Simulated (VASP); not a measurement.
Wanted: the native input for a VASP 6.6.1 run.

| Quantity | Value |
| --- | --- |
| Task | single point |
| Functional | PBE |
| Potentials or basis | VASP PAW PBE potentials, release 64 (S, Au) |
| Cutoff | 520 eV |
| k mesh | 3 × 3 × 3 |
| Occupations | fermi-dirac, width 0.1 eV |
| Spin | no spin polarisation |
| Dipole correction | no |
| Further INCAR settings | ALGO = Fast; EDIFF = 1e-06; NBANDS = 30 |

The structure of Au3S2 (a cell with a defect) lies in POSCAR:

```
Au3S2
1.0
    4.9235990000     -0.0596210000     -0.0425460000
   -0.0596210000      4.8266740000     -0.0083630000
   -0.0425460000     -0.0083630000      4.9186010000
S Au
2 3
Direct
    0.9850215464     -0.0177430050     -0.0064176090
    0.4781032349      0.5191034524      0.5108386800
    0.2478818069      0.2262531691      0.2497103413
    0.7604991126      0.7577834094      0.2613610126
    0.7532041374      0.2522544199      0.7498584307
```

The cell was built by a generator and needn't be a form met in nature.

The input as run:

INCAR

```
  PREC = Accurate
  ENCUT = 520
  EDIFF = 1E-6
  ISMEAR = -1
  SIGMA = 0.1
  LREAL = False
  LASPH = True
  NELM = 100
  ALGO = Fast
  ISIF = 2
  LWAVE = False
  LCHARG = True
  GGA = PE
  LELF = True
  LVHAR = True
  NBANDS = 30
```

KPOINTS

```
regular mesh
0
Gamma
  3 3 3
```

Potentials or basis: VASP PAW PBE potentials, release 64 (S, Au).

Command:

```console
$ cat potpaw_PBE.64/S/POTCAR potpaw_PBE.64/Au/POTCAR > POTCAR
$ mpirun -np 1 vasp_std > vasp.out
```

Results of the run:

* Pressure: 19.0 GPa
* Largest force: 4.554 eV/Å
* Band gap on the k mesh: none (metal or under the smearing width)

Caveat: the k mesh is coarse (spacing up to 0.43 Å⁻¹), so the values aren't converged; so large a pressure means that the cell lies far from this level's equilibrium, or that cutoff or potentials fall short.

Run time: 32 s on 1 thread of Intel(R) Xeon(R) Platinum 8488C (Sapphire Rapids), with other jobs on the host, peak memory 0.23 GiB.
